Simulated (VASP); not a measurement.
Level of theory: G0W0 on PBE orbitals, VASP's PBE PAW potentials (set 64) (plane waves; VASP).

Input for VASP

POSCAR:
```
Mg2Ge
1
    0.0000000000     3.1950000000     3.1950000000
    3.1950000000     0.0000000000     3.1950000000
    3.1950000000     3.1950000000     0.0000000000
Mg Ge
2 1
Direct
  0.2500000000   0.2500000000   0.2500000000
  0.7500000000   0.7500000000   0.7500000000
  0.0000000000   0.0000000000   0.0000000000
```

INCAR:
```
! general
SYSTEM     =Mg2Ge
PREC       =Normal
ENCUT      =500   ! plane-wave cut-off (eV)
LREAL      =F
LASPH      =T   ! aspherical one-centre terms
NBANDS     =192

! electronic loop
ALGO       =EVGW0

! smearing
ISMEAR     =0   ! Gaussian
SIGMA      =0.01

! functional
GGA        =PE   ! PBE

! output
LWAVE      =T
LCHARG     =F

! other
ENCUTGW    =180
NELMGW     =1
NOMEGA     =64
NBANDSGW   =27
LSPECTRALGW=T
```

### KPOINTS
```
kpoints
0
gamma
 4 4 4
```

POTCAR, in this order: Mg_sv_GW Ge_d_GW (PBE.64 set). Program: vasp_std. Read from the step before: W*.

What VASP printed:

**OSZICAR**
```
energies w=
    0.000    0.000    0.827    0.000    1.652    0.000    2.474    0.000
    3.290    0.000    4.100    0.000    4.902    0.000    5.695    0.000
    6.478    0.000    7.251    0.000    8.014    0.000    8.766    0.000
    9.508    0.000   10.241    0.000   10.964    0.000   11.679    0.000
   12.386    0.000   13.086    0.000   13.781    0.000   14.472    0.000
   15.159    0.000   15.845    0.000   16.531    0.000   17.217    0.000
   17.907    0.000   18.601    0.000   19.301    0.000   20.009    0.000
   20.727    0.000   21.458    0.000   22.203    0.000   22.965    0.000
   23.748    0.000   24.553    0.000   25.384    0.000   26.245    0.000
   27.141    0.000   28.075    0.000   29.054    0.000   30.083    0.000
   31.169    0.000   32.320    0.000   33.546    0.000   34.858    0.000
   36.267    0.000   37.790    0.000   39.445    0.000   41.253    0.000
   43.241    0.000   45.442    0.000   47.897    0.000   50.655    0.000
   53.784    0.000   57.366    0.000   61.512    0.000   66.372    0.000
   72.149    0.000   79.131    0.000   87.738    0.000   98.611    0.000
  112.765    0.000  131.931    0.000  159.300    0.000  201.496    0.000
NQ=   1    0.0000    0.0000    0.0000,
 performed        463000 updates of chi_q(r,r)
NQ=   2    0.2500    0.0000    0.0000,
 performed       1299000 updates of chi_q(r,r)
NQ=   3    0.5000    0.0000    0.0000,
 performed       1949000 updates of chi_q(r,r)
NQ=   4    0.2500    0.2500    0.0000,
 performed       2713000 updates of chi_q(r,r)
NQ=   5    0.5000    0.2500    0.0000,
 performed       3715000 updates of chi_q(r,r)
NQ=   6   -0.2500    0.2500    0.0000,
 performed       4614000 updates of chi_q(r,r)
NQ=   7    0.5000    0.5000    0.0000,
 performed       5222000 updates of chi_q(r,r)
NQ=   8   -0.2500    0.5000    0.2500,
 performed       5996000 updates of chi_q(r,r)
 resolving degeneracies of screened two electron integrals
```

**OUTCAR**
```


 k-point   1 :       0.0000    0.0000    0.0000
  band No.  KS-energies  QP-energies   sigma(KS)   V_xc(KS)     V^pw_x(r,r')   Z            occupation Imag(sigma)

      1     -72.9940     -82.2351     -47.1489     -33.7318     -56.4892       0.6888       2.0000       0.8814
      2     -72.9940     -82.2351     -47.1489     -33.7318     -56.4892       0.6888       2.0000       0.8814
      3     -39.7601     -44.8836     -40.5059     -33.0883     -48.5839       0.6907       2.0000       0.6310
      4     -39.7601     -44.8836     -40.5059     -33.0883     -48.5839       0.6907       2.0000       0.6310
      5     -39.7601     -44.8836     -40.5059     -33.0883     -48.5839       0.6907       2.0000       0.6310
      6     -39.7465     -44.9287     -40.5387     -33.1191     -48.6174       0.6984       2.0000       0.6286
      7     -39.7465     -44.9287     -40.5387     -33.1191     -48.6174       0.6984       2.0000       0.6286
      8     -39.7465     -44.9287     -40.5387     -33.1191     -48.6174       0.6984       2.0000       0.6286
      9     -20.4819     -23.4417     -27.6276     -23.1100     -38.0817       0.6552       2.0000       0.7736
     10     -20.4819     -23.4417     -27.6276     -23.1100     -38.0817       0.6552       2.0000       0.7736
     11     -20.4819     -23.4417     -27.6276     -23.1100     -38.0817       0.6552       2.0000       0.7736
     12     -20.4645     -23.4257     -27.6415     -23.1200     -38.1103       0.6549       2.0000       0.7677
     13     -20.4645     -23.4257     -27.6415     -23.1200     -38.1103       0.6549       2.0000       0.7677
     14      -6.5563      -7.2313     -11.4054     -10.4467     -16.4418       0.7040       2.0000       1.4956
     15       3.1768       2.6664     -11.1269     -10.4570     -11.7582       0.7619       2.0000       0.1791
     16       3.1768       2.6664     -11.1269     -10.4570     -11.7582       0.7619       2.0000       0.1791
     17       3.1768       2.6664     -11.1269     -10.4570     -11.7582       0.7619       2.0000       0.1791
     18       4.1944       4.4813      -9.5771      -9.9511      -5.8803       0.7672       0.0000      -0.2679
     19       5.9615       6.0949      -9.4242      -9.6001      -5.5815       0.7579       0.0000      -0.3339
     20       5.9615       6.0949      -9.4242      -9.6001      -5.5815       0.7579       0.0000      -0.3339
     21       5.9615       6.0949      -9.4242      -9.6001      -5.5815       0.7579       0.0000      -0.3339
     22       9.2399       9.3656      -8.4957      -8.6610      -3.8260       0.7599       0.0000      -0.5383
     23       9.2399       9.3656      -8.4957      -8.6610      -3.8260       0.7599       0.0000      -0.5383
     24       9.2434       9.5483     -10.1153     -10.5181      -4.8157       0.7566       0.0000      -0.6437
     25      10.1979      10.2928      -8.0738      -8.1984      -2.8907       0.7613       0.0000      -0.7489
     26      10.1979      10.2928      -8.0738      -8.1984      -2.8907       0.7613       0.0000      -0.7489
     27      10.1979      10.2928      -8.0738      -8.1984      -2.8907       0.7613       0.0000      -0.7489

 k-point   2 :       0.2500    0.0000    0.0000
  band No.  KS-energies  QP-energies   sigma(KS)   V_xc(KS)     V^pw_x(r,r')   Z            occupation Imag(sigma)

      1     -72.9948     -82.2109     -47.1490     -33.7324     -56.4897       0.6869       2.0000       0.8815
      2     -72.9948     -82.2109     -47.1490     -33.7324     -56.4897       0.6869       2.0000       0.8815
      3     -39.7582     -44.9086     -40.5111     -33.0926     -48.5892       0.6943       2.0000       0.6307
      4     -39.7582     -44.9086     -40.5111     -33.0926     -48.5892       0.6943       2.0000       0.6307
      5     -39.7582     -44.9086     -40.5111     -33.0926     -48.5892       0.6943       2.0000       0.6307
      6     -39.7487     -44.9132     -40.5343     -33.1145     -48.6128       0.6960       2.0000       0.6290
      7     -39.7487     -44.9132     -40.5343     -33.1145     -48.6128       0.6960       2.0000       0.6290
      8     -39.7487     -44.9132     -40.5343     -33.1145     -48.6128       0.6960       2.0000       0.6290
      9     -20.4817     -23.4499     -27.6280     -23.1110     -38.0828       0.6571       2.0000       0.7725
     10     -20.4817     -23.4499     -27.6280     -23.1110     -38.0828       0.6571       2.0000       0.7725
     11     -20.4817     -23.4499     -27.6280     -23.1110     -38.0828       0.6571       2.0000       0.7725
     12     -20.4644     -23.4346     -27.6412     -23.1202     -38.1103       0.6570       2.0000       0.7675
     13     -20.4644     -23.4346     -27.6412     -23.1202     -38.1103       0.6570       2.0000       0.7675
     14      -6.0614      -6.7020     -11.5454     -10.6375     -16.3820       0.7056       2.0000       1.3831
     15       0.1647      -0.3833     -10.5455      -9.8071     -12.1647       0.7422       2.0000       0.3647
     16       2.7290       2.2140     -11.0685     -10.3899     -11.8187       0.7590       2.0000       0.1942
     17       2.7290       2.2140     -11.0685     -10.3899     -11.8187       0.7590       2.0000       0.1942
     18       4.5437       4.7495      -9.6394      -9.9084      -5.9525       0.7651       0.0000      -0.2783
     19       6.3960       6.5146      -9.1548      -9.3110      -5.1446       0.7593       0.0000      -0.3636
     20       6.3960       6.5146      -9.1548      -9.3110      -5.1446       0.7593       0.0000      -0.3636
     21       7.9332       8.0997      -9.6011      -9.8208      -5.1180       0.7580       0.0000      -0.4657
     22       8.4073       8.5175      -8.5641      -8.7091      -3.9563       0.7605       0.0000      -0.5220
     23       8.4073       8.5175      -8.5641      -8.7091      -3.9563       0.7605       0.0000      -0.5220
     24       9.0155       9.1565      -8.4685      -8.6537      -3.4326       0.7612       0.0000      -0.6258
     25      12.1704      12.4877      -9.7215     -10.1417      -4.1455       0.7550       0.0000      -0.8768
     26      13.5388      13.6943      -8.2094      -8.4128      -2.6392       0.7642       0.0000      -1.0276
     27      13.5388      13.6943      -8.2094      -8.4128      -2.6392       0.7642       0.0000      -1.0276

 k-point   3 :       0.5000    0.0000    0.0000
  band No.  KS-energies  QP-energies   sigma(KS)   V_xc(KS)     V^pw_x(r,r')   Z            occupation Imag(sigma)

      1     -72.9957     -82.0908     -47.1492     -33.7329     -56.4902       0.6779       2.0000       0.8816
      2     -72.9957     -82.0908     -47.1492     -33.7329     -56.4902       0.6779       2.0000       0.8816
      3     -39.7535     -44.9012     -40.5230     -33.1033     -48.6012       0.6938       2.0000       0.6298
      4     -39.7535     -44.9012     -40.5230     -33.1033     -48.6012       0.6938       2.0000       0.6298
      5     -39.7535     -44.9012     -40.5230     -33.1033     -48.6012       0.6938       2.0000       0.6298
      6     -39.7535     -44.9012     -40.5230     -33.1033     -48.6012       0.6938       2.0000       0.6298
      7     -39.7535     -44.9012     -40.5230     -33.1033     -48.6012       0.6938       2.0000       0.6298
      8     -39.7535     -44.9012     -40.5230     -33.1033     -48.6012       0.6938       2.0000       0.6298
      9     -20.4816     -23.4507     -27.6283     -23.1120     -38.0838       0.6574       2.0000       0.7716
     10     -20.4816     -23.4507     -27.6283     -23.1120     -38.0838       0.6574       2.0000       0.7716
     11     -20.4816     -23.4507     -27.6283     -23.1120     -38.0838       0.6574       2.0000       0.7716
     12     -20.4644     -23.4726     -27.6411     -23.1207     -38.1106       0.6655       2.0000       0.7673
     13     -20.4644     -23.4726     -27.6411     -23.1207     -38.1106       0.6655       2.0000       0.7673
     14      -5.3122      -5.8893     -11.9236     -11.1053     -16.4473       0.7053       2.0000       1.2070
     15      -1.6906      -2.3592     -10.1545      -9.2427     -12.7592       0.7333       2.0000       0.6246
     16       2.4388       1.9056     -11.1064     -10.4006     -12.0006       0.7555       2.0000       0.2132
     17       2.4388       1.9056     -11.1064     -10.4006     -12.0006       0.7555       2.0000       0.2132
     18       4.1445       4.3484      -9.7631     -10.0290      -6.1680       0.7668       0.0000      -0.2601
     19       5.8968       5.9890      -8.7105      -8.8315      -4.8023       0.7621       0.0000      -0.3420
     20       5.8968       5.9890      -8.7105      -8.8315      -4.8023       0.7621       0.0000      -0.3420
     21       7.9664       7.9700      -7.6611      -7.6658      -2.8849       0.7616       0.0000      -0.5513
     22      11.1748      11.3355      -8.9025      -9.1155      -3.4147       0.7549       0.0000      -0.8581
     23      11.1748      11.3355      -8.9025      -9.1155      -3.4147       0.7549       0.0000      -0.8581
     24      11.4831      11.8047     -10.4281     -10.8570      -4.8722       0.7496       0.0000      -0.8203
     25      11.9771      12.1610      -8.9300      -9.1713      -3.7859       0.7623       0.0000      -0.7899
     26      11.9771      12.1610      -8.9300      -9.1713      -3.7859       0.7623       0.0000      -0.7899
     27      13.1678      13.5988      -9.9028     -10.4746      -4.2866       0.7537       0.0000      -0.9492

 k-point   4 :       0.2500    0.2500    0.0000
  band No.  KS-energies  QP-energies   sigma(KS)   V_xc(KS)     V^pw_x(r,r')   Z            occupation Imag(sigma)

      1     -72.9942     -82.2312     -47.1489     -33.7320     -56.4893       0.6885       2.0000       0.8814
      2     -72.9942     -82.2312     -47.1489     -33.7320     -56.4893       0.6885       2.0000       0.8814
      3     -39.7609     -44.8835     -40.5053     -33.0860     -48.5831       0.6904       2.0000       0.6311
      4     -39.7609     -44.8835     -40.5053     -33.0860     -48.5831       0.6904       2.0000       0.6311
      5     -39.7551     -44.8996     -40.5199     -33.0990     -48.5977       0.6932       2.0000       0.6301
      6     -39.7520     -44.9145     -40.5253     -33.1072     -48.6038       0.6959       2.0000       0.6295
      7     -39.7459     -44.9323     -40.5404     -33.1210     -48.6192       0.6990       2.0000       0.6285
      8     -39.7459     -44.9323     -40.5404     -33.1210     -48.6192       0.6990       2.0000       0.6285
      9     -20.4814     -23.4595     -27.6281     -23.1108     -38.0829       0.6593       2.0000       0.7720
     10     -20.4814     -23.4595     -27.6281     -23.1108     -38.0829       0.6593       2.0000       0.7720
     11     -20.4814     -23.4595     -27.6281     -23.1108     -38.0829       0.6593       2.0000       0.7720
     12     -20.4644     -23.4812     -27.6410     -23.1200     -38.1102       0.6673       2.0000       0.7676
...
```
(Selected blocks of OUTCAR.)

The mesh is coarse and the basis finite, so the quasiparticle values are not converged. VASP warned that its frequency grid is unfit for quasiparticle energies.

The compound is Mg2Ge in the antifluorite structure. The cell was not relaxed at this level. The k-mesh is coarse (spacing up to 0.43 per Å, 2π included), so the numbers may not be converged in it.
